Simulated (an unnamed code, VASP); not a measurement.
# SnO in two plane-wave programs

One calculation is typed for both programs; each brings its own data sets and cutoff. How far apart do they land? The cell is generated by rule, not measured, and may not be a known phase. The cell is taken from a series of runs on this material, whose earlier steps may have relaxed or scaled it; both programs get it as it stands.

Main program and level: unnamed code; plane waves, with VASP 6.6.1 beside it; zone-centre phonons at PBEsol.

The structure was built from a prototype and need not be the compound's stable phase.

## Step 1: Set-up

The structure is orthorhombic, space group Amm2 (No. 38). Conventional cell: a = 3.189 Å, b = 4.544 Å, c = 4.919 Å, α = 90.00°, β = 90.00°, γ = 90.00°. Nearest to Sn lie 2 O at 2.10 Å. Nearest to O lie 2 Sn at 2.10 Å. Farther neighbours and most contacts between anions are not listed.

## Step 2: unnamed code: zone-centre phonons, PBEsol

The unnamed code runs on its default PAW (the set named soft_2) files.

Second derivatives magnify differences that forces hide, and they need a tight electronic threshold.

Input file input.yaml:

```yaml
crystal:
  lattice:
    - [3.1885280598, 0.0, 0.0]
    - [0.0, 2.2717532144, 2.4594723563]
    - [0.0, -2.2717532144, 2.4594723563]
  atoms:
    - { symbol: Sn, position: [0.0, 0.0513929484, 0.0513929484] }
    - { symbol: O, position: [0.5, 0.3294452843, 0.3294452843] }
kpoints:
  mp_grid: { grid: [8, 8, 8] }
hamiltonian:
  xc: pbesol
scf:
  occupations: { method: fixed }
output:
  eigenvalues: true
phonons:
  method: dfpt
  dielectric: true
  rigid_motions: translations
  raman: true
```

Launch:

```bash
> dft run input.yaml --threads 4 --pin off --max-ram 7168MiB --backend cpu --events-out ev --progress --plain --runs-dir out
```

Numbers of over 12 decimals in the logs are rounded to 6 here.

The program printed:

```text
Engine: dft, aarch64-unknown-linux-gnu
Pseudopotentials: kind: paw
Pseudopotential: Sn, paw, valence charge 14, recommended cutoff 420 eV (normal), Sn.paw
Pseudopotential: O, paw, valence charge 6, recommended cutoff 420 eV (normal), O.paw
Functional definition: PBEsol
  exchange = pbesol_x
  correlation = pbesol_c
Crystal: 2 atoms, lattice volume = 35.631 Å³
Basis set: ecut = 420 eV, 681 PW (Γ), exchange–correlation on 48×48×48 points (8 copies of the dense FFT grid, shifted against one another)
Bands: 14, of which v1, the nominal top of the filled ones, is band 10 counted from 1 (9 counted from 0)
Symmetry: 4 space group operations
k-points: 260 of 512 (irreducible under 1 space group operation, time reversal used)
Non-local potential: Sn, projectors of the file, l = 0: 2, l = 1: 2, l = 2: 2, l = 3: 2
Non-local potential: O, projectors of the file, l = 0: 2, l = 1: 2, l = 2: 1
PAW form: soft (Blöchl's): semilocal exchange-correlation on the pseudo side does not see the compensation charge
PAW frozen core: Sn, regenerated for the run's functional, and the local potential with it (the file was generated under x = pbe(κ = 0.804, μ = 0.219515), c = pbe(β = 0.066725))
PAW frozen core: O, regenerated for the run's functional, and the local potential with it (the file was generated under x = pbe(κ = 0.804, μ = 0.219515), c = pbe(β = 0.066725))
PAW one-centre angular grid: Sn, 590 points (default); XC on 64 Gauss nodes
PAW one-centre angular grid: O, 110 points (default); XC on 64 Gauss nodes
Initial density: superposition of atomic densities (neutral atoms: chi_scale 0, normalization atom), corrected by the library's trained network
Initial wavefunctions: pseudopotential atomic-orbital guess
Functional: x = pbesol(κ = 0.804, μ = 0.123457), c = pbesol(β = 0.046)
SCF iter   1: F=—  HF=-6509.878307 eV  |F-HF|=—  |Δ(HF+E_count)|=         —  Δρ=1.43e-2  dr2=6.68e-2  ethr=1.77e-3  ⟨swp⟩=5.0  Hψ=17990  notcnv=0  defer=507
preconditioner: auto → none  [insulator: Δε(μ)=0.902 eV  Ē_g=19.802 eV  n_scr=6 (ndim 8)  ℏωp=27.8 eV  f_vac=0.003  ε∞_Penn≈3.0]
SCF iter   2: F=—  HF=-6509.880864 eV  |F-HF|=—  |Δ(HF+E_count)|=   2.56e-3  Δρ=1.50e-2  dr2=7.89e-2  ethr=3.34e-4  ⟨swp⟩=2.0  Hψ=7529  notcnv=0  defer=520
SCF iter   3: F=—  HF=-6509.863536 eV  |F-HF|=—  |Δ(HF+E_count)|=   1.73e-2  Δρ=1.46e-3  dr2=5.22e-4  ethr=3.34e-4  ⟨swp⟩=2.0  Hψ=4821  notcnv=0  defer=520
SCF iter   4: F=—  HF=-6509.863484 eV  |F-HF|=—  |Δ(HF+E_count)|=   5.24e-5  Δρ=2.58e-4  dr2=2.10e-5  ethr=2.61e-6  ⟨swp⟩=2.0  Hψ=6877  notcnv=0  defer=520
SCF iter   5: F=—  HF=-6509.863477 eV  |F-HF|=—  |Δ(HF+E_count)|=   6.37e-6  Δρ=8.90e-5  dr2=1.34e-6  ethr=1.05e-7  ⟨swp⟩=2.0  Hψ=6206  notcnv=0  defer=21
SCF iter   6: F=—  HF=-6509.863478 eV  |F-HF|=—  |Δ(HF+E_count)|=   3.06e-7  Δρ=2.65e-5  dr2=1.74e-7  ethr=6.70e-9  ⟨swp⟩=2.2  Hψ=6235  notcnv=0
SCF iter   7: F=—  HF=-6509.863478 eV  |F-HF|=—  |Δ(HF+E_count)|=   1.35e-8  Δρ=2.57e-6  dr2=1.36e-9  ethr=8.69e-10  ⟨swp⟩=2.0  Hψ=6160  notcnv=0
SCF iter   8: F=-6509.863478 eV  HF=-6509.863478 eV  |F-HF|=0.00e0  |Δ(HF+E_count)|=   1.20e-9  Δρ=3.69e-7  dr2=2.61e-11  ethr=1.00e-12  ⟨swp⟩=8.8  Hψ=20460  notcnv=0
SCF 1 converged in 8 iterations: F = -6509.863478 eV  dr2 = 2.61e-11
  greatest PAW one-centre occupation: 0.993 electrons in one spin orbital (limit 2), on the Sn atom at site 0 (counted from 0), in its partial waves of l = 2
NSCF: frozen V_eff on 2 k-points
DFPT response loops at Γ: preconditioner auto → none (the input reference at scf.mixing.eps_inf says where Resta's filter doesn't serve); β = 0.50; Broyden in place of MSR1
── the response to a field inside a basis, on 12×12×12 k-points: an SCF that follows is theirs, and a resumed run solves both again ──
Bands: 11, of which v1, the nominal top of the filled ones, is band 10 counted from 1 (9 counted from 0)
k-points: 252
Initial density: handed on by an earlier stage of this run
Initial wavefunctions: pseudopotential atomic-orbital guess (no wavefunctions were taken with the density)
Eigensolver: Dense (252 Hₖ)
SCF iter   1: F=—  HF=-6509.867630 eV  |F-HF|=—  |Δ(HF+E_count)|=         —  Δρ=5.54e-4  dr2=1.72e-5  ethr=1.00e-1
preconditioner: auto → none  [insulator: Δε(μ)=1.197 eV  Ē_g=16.250 eV  n_scr=6 (ndim 8)  ℏωp=27.8 eV  f_vac=0.001  ε∞_Penn≈3.9]
SCF iter   2: F=—  HF=-6509.867639 eV  |F-HF|=—  |Δ(HF+E_count)|=   8.95e-6  Δρ=2.83e-4  dr2=1.39e-5  ethr=8.58e-8
SCF iter   3: F=—  HF=-6509.867641 eV  |F-HF|=—  |Δ(HF+E_count)|=   2.10e-6  Δρ=2.04e-4  dr2=7.39e-6  ethr=6.93e-8
SCF iter   4: F=—  HF=-6509.867641 eV  |F-HF|=—  |Δ(HF+E_count)|=   3.74e-7  Δρ=1.85e-5  dr2=3.92e-8  ethr=3.70e-8
SCF iter   5: F=—  HF=-6509.867641 eV  |F-HF|=—  |Δ(HF+E_count)|=   1.80e-8  Δρ=2.10e-6  dr2=7.31e-10  ethr=1.96e-10
SCF iter   6: F=-6509.867641 eV  HF=-6509.867641 eV  |F-HF|=8.19e-12  |Δ(HF+E_count)|=  3.64e-12  Δρ=3.73e-7  dr2=2.33e-11  ethr=3.65e-12
SCF 1 converged in 6 iterations: F = -6509.867641 eV  dr2 = 2.33e-11
DFPT response loops at Γ: mixed as the last ones told, above
DFPT response loops at Γ: mixed as the last ones told, above
WARN: field response: ε∞ stands inside a basis, on 12×12×12 points; the force constants stand on the 8×8×8 k-mesh, whose period is 8.70 times the interband length at k = (-0.5000, 0.0000, 0.0000), direct gap 1.399 eV, under 14: take them and everything formed from them as unconverged, and compare with a denser kpoints.mp_grid
SCF converged after 8 iterations
Free energy (F): -6509.863478 eV
Harris-Foulkes:  -6509.863478 eV  (|F-HF|=0.00e0)
Internal energy: -6509.863478 eV  (E = F + TS)
E sigma→0 (E₀):  -6509.863478 eV
Fermi energy:    8.514992 eV
--- Per-component energies (eV) ---
  E_band       = -99.970860
  E_kinetic    = 359.759366
  E_local      = -1234.152436  (includes V_loc(G=0)·N_el)
  E_nonlocal   = 17.846792
  E_hartree    = 667.228417
  E_xc         = -452.109374
  E_vxc        = -190.197632  (∫ρ·V_xc dr)
  E_paw        = -4215.723333  (= ΣΔE_a)
  E_vpaw       = -387.686275  (= ΣTr[D̂ρ^β])
  E_aug_tail   = 0.002361  (compensation charges beyond the density's cutoff)
  E_ewald      = -1653.035399
  E_core_change = 0.320128  (= ΣΔE_core)
  E_smearing   = -0.000000  (= −TS)
  E_closure    = 0.000000  (closes the sum)
  Σ components = -6509.863478   (vs F -6509.863478, Δ=0.00e0)
--- Band table (eV; the first three rows and the last of 260) ---
  k-point 0: bands = [... 6 lower, 2.3699, 5.4096, 6.0917, 6.4060, 12.6755, 14.9479, 17.6619, 19.5024]
  k-point 1: bands = [... 6 lower, 2.2374, 5.4629, 5.9731, 6.5595, 12.5019, 14.6944, 17.6091, 19.2449]
  k-point 2: bands = [... 6 lower, 1.8849, 5.5955, 5.9069, 6.8495, 11.5461, 14.8839, 17.4722, 19.1949]
  k-point 259: bands = [... 6 lower, 2.8428, 4.1842, 5.7593, 7.2194, 9.5552, 12.0569, 12.3666, 18.4631]
--- Phonons (Γ-DFPT): 6 representative perturbations + reference, on 260 of 512 k-points (Σ response iterations 19) ---
  k mesh reduced under 1 symmetry operation, with k and −k counted as one. Each operation leaves every solved perturbation unchanged. A smaller set is not considered because the run solves the response to a homogeneous field
  ASR residual: 5.531e-4 → 0.000e0 eV/Å²; symmetrization residual: 2.218e-6 eV/Å²
  ASR residual per site (eV/Å²): 5.53e-4 1.40e-4
  Γ frequencies (cm⁻¹): 0.00 0.00 0.00 98.66 313.57 375.76
  ε∞ (high-frequency dielectric tensor):
       11.076955    -0.000000    -0.000000
       -0.000000     9.953896     0.000000
       -0.000000     0.000000     8.855131
  ε⁰ (static dielectric tensor: ions relaxed, cell fixed):
       29.610631    -0.000000    -0.000000
       -0.000000    64.775196     0.000000
       -0.000000     0.000000    14.538256
  ε⁰ − ε∞ (ionic part):
       18.533677    -0.000000    -0.000000
       -0.000000    54.821300     0.000000
       -0.000000     0.000000     5.683124
  softest optical mode at Γ: 98.66 cm⁻¹; the repairs (sum rule, projections) moved no ω² at Γ by more than (1.62 cm⁻¹)²
  Born effective charges Z* (e; rows j = field, columns β = displacement):
    site 0:
         4.31332   -0.00000   -0.00000
        -0.00000    2.33416    0.00000
        -0.00000    0.00000    2.86221
    site 1:
        -4.31332    0.00000    0.00000
         0.00000   -2.33416   -0.00000
         0.00000   -0.00000   -2.86221
  Z* charge neutrality: 2.283e-3 e pre-enforcement
  solved inside a basis spanned on kpoints, on 12×12×12 k-points transformed towards the longest dipole: ε∞ is read to err by 5.3e-2, Z* by 4.4e-2 e (field_mesh: kpoints solves on kpoints); Z* is corrected for what the basis lacks
  Raman tensors (in the event stream and the table raman_tensors.tsv): an entry may err by 1.5e1 Å², one of the second-order susceptibility by 1.0e2 pm/V (basis, points and sum rule); their sum over the sites missed zero by 1.919e-4 Å² ahead of its enforcement
  optical modes at Γ without the LO–TO term, one row a degenerate level:
      ω (cm⁻¹)  modes    IR ((D/Å)²/amu)  static Raman (Å⁴/amu)  depolarisation
         98.66      1             8.9154                 5.0110           0.750
        313.57      1            30.4440               203.9909           0.750
        375.76      1            13.4055              1235.8019           0.039
  optical modes at Γ + LO–TO along q̂ = [1.0000, 0.0000, 0.0000]:
      ω (cm⁻¹)  modes    IR ((D/Å)²/amu)  static Raman (Å⁴/amu)  depolarisation
         98.66      1             8.9154                 5.0110           0.750
        375.76      1            13.4055              1235.8019           0.039
        512.69      1            30.4440               122.8551           0.750
  optical modes at Γ + LO–TO along q̂ = [0.0000, 1.0000, 0.0000]:
      ω (cm⁻¹)  modes    IR ((D/Å)²/amu)  static Raman (Å⁴/amu)  depolarisation
        251.69      1             8.9154               121.5805           0.750
        313.57      1            30.4440               203.9909           0.750
        375.76      1            13.4055              1235.8019           0.039
  optical modes at Γ + LO–TO along q̂ = [0.0000, 0.0000, 1.0000]:
      ω (cm⁻¹)  modes    IR ((D/Å)²/amu)  static Raman (Å⁴/amu)  depolarisation
         98.66      1             8.9154                 5.0110           0.750
        313.57      1            30.4440               203.9909           0.750
        481.48      1            13.4055               864.6919           0.128
```

Elapsed: 2.6 min, on 4 threads of Arm Neoverse V2, shared host.

[end of part 1 of 2]

[Lines on the potential files, build, host, timing and source positions are cut from VASP's logs without a mark.]

[Logs are printed without paths, hosts, clocks, repeated set-up lines and the standing remarks that a program may print on its own settings, such as how far it seeks lower states.]

[Hosts, paths, dates, database ids (printed as entryN), source tags and the programs' standing remarks are cut or masked in the printed files.]
